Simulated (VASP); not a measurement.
Input:

```xyz
2
Lattice="0.0000 3.4853 3.5931 3.4853 0.0000 3.5931 3.4853 3.4853 0.0000" Properties=species:S:1:pos:R:3 pbc="T T T"
K      0.0000     0.0000     0.0000
I      3.4853     3.4853     3.5931
```

All values below come from PBE GGA, VASP's PBE PAW potentials (set 64) (plane waves; VASP). Numerical set-up: 480 eV cut-off, 6×6×6 Γ-centred mesh, Gaussian smearing of 0.050 eV, potentials K_sv I.

**Question.** Give the stress tensor in GPa (positive for a compressed cell).

**Answer.** 
```
1.06  0.00  0.00
0.00  1.06  0.00
0.00  0.00  0.25
```
The pressure is its mean diagonal, 0.79 GPa.

The compound is KI in the rock salt structure. This cell was strained or had an atom moved on purpose.
